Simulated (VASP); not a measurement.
CoPt (L1_0): the bulk modulus from VASP (plane waves, PAW) at several levels of theory. Static lattice, third-order Birch-Murnaghan fit over five volumes.

| level | bulk modulus (GPa) |
|---|---|
| LDA | 270 |
| PBE | 217 |
| PBEsol | 250 |
| r2SCAN | 228 |

The cell of the LDA run:

```
CELL_PARAMETERS angstrom
      2.63692     0.00000     0.00000
      0.00000     2.63692     0.00000
      0.00000     0.00000     3.61839
ATOMIC_POSITIONS crystal
  Co 0.00000 0.00000 0.00000
  Pt 0.50000 0.50000 0.50000
```
Starting moments (μB, in the order of the record's atoms Co Pt): 1.7 0.4.

Only levels that ran to the end are used. Left out are those held back, those with too coarse a band path, GW runs whose mesh misses a band edge, hybrids' fits of cells that aren't cubic and levels without matching references; a question may draw on a part of the rest.

The compound is CoPt in the L1_0 structure.
